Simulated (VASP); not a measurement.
VASP runs on BaF2 (fluorite) share one base input (PBE GGA, plane waves, VASP's PBE PAW potentials (set 64)) and change the settings named in each case.

KPOINTS:
```
Automatic
0
G
  6 6 6
```

**POSCAR**
```
BaF2
1
    0.0000000000     3.0367420000     3.0807170000
    3.1050970000     0.0000000000     3.0807170000
    3.1050970000     3.0367420000     0.0000000000
Ba F
1 2
Direct
  0.0000000000   0.0000000000   0.0000000000
  0.2500000000   0.2500000000   0.2500000000
  0.7458980000   0.7541020000   0.7541020000
```

INCAR:
```
SYSTEM=BaF2
PREC=Accurate; ENCUT=520; LREAL=F
LASPH=T
EDIFF=1E-6; NELM=100; ALGO=Normal
LMAXMIX=4
ISMEAR=0; SIGMA=0.05
GGA=PE
ISIF=2
LWAVE=F; LCHARG=F
```

POTCAR, in this order: Ba_sv F (PBE.64 set). Program: vasp_std.

| change | P (GPa) | electronic steps |
|---|---|---|
| base run | 4.11 | 13 |
| ALGO = Fast | 4.09 | 18 |
| ALGO = VeryFast | 4.05 | 25 |
| ALGO = All | 4.10 | 18 |
| ALGO = Damped | 4.09 | 30 |
| ALGO = Conjugate | 4.10 | 18 |

The compound is BaF2 in the fluorite structure. The cell was not relaxed at this level: it is strained away from cubic, and atoms are displaced from their ideal sites. All these solvers seek the same ground state, so the small spread in pressure is what electronic convergence at EDIFF=1E-6 leaves over, not an effect of ALGO on the crystal.
